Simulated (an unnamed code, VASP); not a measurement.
# W2C: VASP beside the unnamed code

Wanted: the spread between two codes on one cell, functional and k mesh. The cell is taken from a series of runs on this material, whose earlier steps may have relaxed, scaled, displaced or heated it; both programs get it as it stands.

Calculated with the unnamed code; plane waves, with VASP 6.6.1 beside it; PBE.

## (1) Set-up

The cell holds 3 atoms: 1 C and 2 W. Cell: a = 2.874 Å, b = 2.961 Å, c = 28.600 Å, α = 90.0°, β = 90.0°, γ = 119.0°. Vacuum lies along c.

## (2) the unnamed code: zone-centre phonons, PBE

The unnamed code runs on its PAW soft_1 files.

Second derivatives magnify differences that forces hide, and they need a tight electronic threshold.

Input file input.yaml:

```yaml
crystal:
  lattice:
    - [2.8739283236, 0.0, 0.0]
    - [-1.4369641618, 2.5884507345, 0.0]
    - [0.0, 0.0, 28.6]
  atoms:
    - { symbol: C, position: [0.0, 0.0, 0.3496503497] }
    - { symbol: W, position: [0.3262808402, 0.6525616804, 0.3939772525] }
    - { symbol: W, position: [0.6737191598, 0.3474383196, 0.3053234469] }
  periodic: [true, true, false]
kpoints:
  mp_grid: { grid: [18, 18, 1] }
hamiltonian:
  xc: pbe
  pseudopotentials: { kind: paw, paw: { folder: soft_1 } }
scf:
  occupations: { method: methfessel_paxton, width: 0.2 }
output:
  eigenvalues: true
phonons:
  method: dfpt
```

Started as:

```console
$ dft run input.yaml --threads 4 --pin off --max-ram 16384MiB --backend cpu --events-out ev --progress --plain --runs-dir out
```

Numbers of over 12 decimals in the logs are rounded to 6 here.

Output:

```text
Warning: crystal.symmetry: narrowed to the stabiliser of the run's FFT grids — unitary ops 4 → 2. A phonons.method: dfpt run fills in the rows of the dynamical matrix that it does not solve by its symmetry operations, which is exact only for operations that map its FFT grids onto themselves: filled in by any other, the frequencies could depend on the order in which like atoms are typed, or, by more than the grids' own error, on where the crystal sits among the grids' points. Excluded: 2 operations. The run can therefore solve more perturbations, solve them on more k-points, or both, and cost more. [rest of the remark cut]
Engine: dft, aarch64-unknown-linux-gnu
Pseudopotentials: kind: paw
Pseudopotential: C, paw, valence charge 4, recommended cutoff 420 eV (normal), soft_1/C.paw
Pseudopotential: W, paw, valence charge 14, recommended cutoff 420 eV (normal), soft_1/W.paw
Functional definition: PBE
  parameter kappa = 0.804
  parameter beta = 0.066725
  exchange = pbe_x(kappa = kappa, mu = beta*pi^2/3)
  correlation = pbe_c(beta = beta)
Crystal: 3 atoms, lattice volume = 212.756 Å³
Basis set: ecut = 420 eV, 4119 PW (Γ), exchange–correlation on 40×40×384 points (8 copies of the dense FFT grid, shifted against one another)
Bands: 20, of which v1, the nominal top of the filled ones, is band 16 counted from 1 (15 counted from 0)
Symmetry: 4 space group operations
k-points: 91 of 324 (irreducible under 2 space group operations, time reversal used)
Non-local potential: C, projectors of the file, l = 0: 2, l = 1: 2, l = 2: 1
Non-local potential: W, projectors of the file, l = 0: 3, l = 1: 2, l = 2: 2, l = 3: 1
PAW form: soft (Blöchl's): semilocal exchange-correlation on the pseudo side does not see the compensation charge
PAW one-centre angular grid: C, 110 points (default); XC on 64 Gauss nodes
PAW one-centre angular grid: W, 590 points (default); XC on 64 Gauss nodes
Initial density: superposition of atomic densities (neutral atoms: chi_scale 0, normalization atom)
Initial wavefunctions: pseudopotential atomic-orbital guess
Functional: x = pbe(κ = 0.804, μ = 0.219515), c = pbe(β = 0.066725)
SCF iter   1: F=—  HF=-21022.422932 eV  |F-HF|=—  |Δ(HF+E_count)|=         —  Δρ=5.26e-2  dr2=1.33e1  ethr=3.10e-3  ⟨swp⟩=11.5  Hψ=32719  notcnv=0
automatic band count: the SCF goes on with 24 bands, as 20 were too few: they end inside the smearing window of the response
preconditioner: auto → LDOS  [metal: Δε(μ)=0.038 eV  Ē_g=9.371 eV  σ=0.200 eV  W_gap=0.16  n_scr=18 (ndim 8)  ℏωp=10.2 eV  f_vac=0.741  D(μ)=2.22/eV (n_scr^D=12)  β→1.0]
SCF iter   2: F=—  HF=-21020.024535 eV  |F-HF|=—  |Δ(HF+E_count)|=    2.40e0  S|Δr|=    0.00e0  Δρ=2.44e-2  dr2=2.08e0  ethr=3.10e-3  ⟨swp⟩=4.9  Hψ=7175  notcnv=0  defer=260
SCF iter   3: F=—  HF=-21019.687753 eV  |F-HF|=—  |Δ(HF+E_count)|=   3.37e-1  S|Δr|=    0.00e0  Δρ=4.52e-3  dr2=1.17e-1  ethr=3.10e-3  ⟨swp⟩=3.9  Hψ=5823  notcnv=0  defer=235
SCF iter   4: F=—  HF=-21019.664237 eV  |F-HF|=—  |Δ(HF+E_count)|=   2.35e-2  S|Δr|=    0.00e0  Δρ=1.18e-3  dr2=3.44e-3  ethr=3.66e-4  ⟨swp⟩=3.6  Hψ=4903  notcnv=0  defer=234
SCF iter   5: F=—  HF=-21019.664688 eV  |F-HF|=—  |Δ(HF+E_count)|=   4.51e-4  S|Δr|=    0.00e0  Δρ=2.51e-4  dr2=1.58e-4  ethr=1.07e-5  ⟨swp⟩=4.0  Hψ=4628  notcnv=0  defer=234
SCF iter   6: F=—  HF=-21019.664778 eV  |F-HF|=—  |Δ(HF+E_count)|=   8.99e-5  S|Δr|=    0.00e0  Δρ=7.06e-5  dr2=1.06e-5  ethr=4.93e-7  ⟨swp⟩=3.9  Hψ=4235  notcnv=0  defer=234
SCF iter   7: F=—  HF=-21019.664801 eV  |F-HF|=—  |Δ(HF+E_count)|=   2.22e-5  S|Δr|=    0.00e0  Δρ=1.71e-5  dr2=9.14e-7  ethr=3.31e-8  ⟨swp⟩=3.9  Hψ=4426  notcnv=0  defer=234
SCF iter   8: F=—  HF=-21019.664917 eV  |F-HF|=—  |Δ(HF+E_count)|=   1.17e-4  S|Δr|=    0.00e0  Δρ=3.42e-6  dr2=2.41e-8  ethr=2.86e-9  ⟨swp⟩=3.3  Hψ=4075  notcnv=0  defer=234
SCF iter   9: F=—  HF=-21019.664917 eV  |F-HF|=—  |Δ(HF+E_count)|=   2.06e-7  S|Δr|=    0.00e0  Δρ=8.11e-7  dr2=1.42e-9  ethr=7.54e-11  ⟨swp⟩=4.1  Hψ=4712  notcnv=0  defer=234
SCF iter  10: F=—  HF=-21019.664917 eV  |F-HF|=—  |Δ(HF+E_count)|=   5.38e-9  S|Δr|=    0.00e0  Δρ=1.71e-7  dr2=5.20e-11  ethr=4.45e-12  ⟨swp⟩=4.1  Hψ=5060  notcnv=0  defer=234
SCF iter  11: F=-21019.664917 eV  HF=-21019.664917 eV  |F-HF|=5.82e-11  |Δ(HF+E_count)|=   1.29e-9  S|Δr|=    0.00e0  Δρ=3.68e-8  dr2=2.25e-12  ethr=1.00e-12  ⟨swp⟩=25.9  Hψ=22502  notcnv=0
SCF 1 converged in 11 iterations: F = -21019.664917 eV  dr2 = 2.25e-12
  greatest PAW one-centre occupation: 0.999 electrons in one spin orbital (limit 2), on the W atom at site 2 (counted from 0), in its partial waves of l = 0
DFPT response loops at Γ: preconditioner auto → none (partly filled bands, converged f_vac=0.745); β = 0.50; Broyden in place of MSR1
SCF converged after 11 iterations
Stability not checked: this state was not tested for a lower state beside it, because cold or Methfessel-Paxton smearing, or corrected tetrahedra, fill the levels in a way that the test cannot read (fill_not_monotonic; see scf.lower_state_search)
Free energy (F): -21019.664917 eV
Harris-Foulkes:  -21019.664917 eV  (|F-HF|=5.82e-11)
Internal energy: -21019.668417 eV  (E = F + TS)
E sigma→0 (E₀):  -21019.665792 eV
Entropy (-TS):   0.003499 eV (1.166 meV/atom)
Fermi energy:    -5.195497 eV
Step filling:    the computed levels leave a gap of 0.0053 eV = 0.0 smearing widths at the electron count; against every level under it full and every level over it empty, smearing changes F+E_penalty+E_count by +0.368 meV and its σ→0 estimate by -0.507 meV
--- Per-component energies (eV) ---
  E_band       = -1001.832365
  E_kinetic    = 926.964668
  E_local      = -72035.472084  (includes V_loc(G=0)·N_el)
  E_nonlocal   = -26.950136
  E_hartree    = 35491.180866
  E_xc         = -579.767485
  E_vxc        = -517.161124  (∫ρ·V_xc dr)
  E_paw        = -17255.125747  (= ΣΔE_a)
  E_vpaw       = -331.575606  (= ΣTr[D̂ρ^β])
  E_aug_tail   = 0.000306  (compensation charges beyond the density's cutoff)
  E_ewald      = 32459.501196
  E_smearing   = 0.003499  (= −TS)
  E_closure    = -0.000000  (closes the sum)
  Σ components = -21019.664917   (vs F -21019.664917, Δ=0.00e0)
--- Band table (eV; the first three rows and the last of 91) ---
  k-point 0: bands = [... 12 lower, -8.4510, -6.6010, -6.2051, -6.1488, -5.7752, -4.3467, -4.2747, -4.0438, ... 4 higher]
  k-point 1: bands = [... 12 lower, -8.4015, -6.7405, -6.2713, -6.0865, -5.6903, -4.5038, -4.3364, -3.9953, ... 4 higher]
  k-point 2: bands = [... 12 lower, -8.2860, -7.0638, -6.5167, -5.9328, -5.4440, -4.6371, -4.4191, -3.9044, ... 4 higher]
  k-point 90: bands = [... 12 lower, -7.8850, -7.0771, -6.5360, -5.6145, -4.1617, -3.3155, -2.3701, -1.2306, ... 4 higher]
  ° read free of the cell's end (the report's vacuum.weakly_bound_levels)
--- Phonons (Γ-DFPT): 9 representative perturbations + reference, on 91 of 324 k-points (Σ response iterations 46) ---
  ASR residual: 3.972e-5 → 0.000e0 eV/Å²; symmetrization residual: 5.045e-6 eV/Å²
  The last average, over the group as it would stand without the narrowing to the FFT grids, took up to 1.209e-6 eV/Å² of the zone centre's force constants
  ASR residual per site (eV/Å²): 2.15e-5 3.90e-5 3.97e-5
  Γ frequencies (cm⁻¹): 0.00 0.00 0.00 87.14 98.17 141.31 606.18 611.25 695.29
  non-analytic LO–TO correction: not included (Born effective charges unavailable; polar crystals: no LO–TO splitting at Γ)
```

It took 1.9 min on 4 threads of Arm Neoverse V2, shared host; peak memory 1.4 GiB.

In the SCF lines HF is the Harris–Foulkes energy and dr2 the Hartree energy of the density residual, in eV; the loop may stop once dr2 is under the threshold and the program's other checks hold. Hψ counts applications of the Hamiltonian.

[end of part 1 of 2]

[Lines on the potential files, build, host, timing and source positions are cut from VASP's logs without a mark.]

[Logs are printed without paths, hosts, clocks, repeated set-up lines and the standing remarks that a program may print on its own settings, such as how far it seeks lower states.]

[Hosts, paths, dates, database ids (printed as entryN), source tags and the programs' standing remarks are cut or masked in the printed files.]

[VASP runs that did not converge can be left out without a line of their own.]
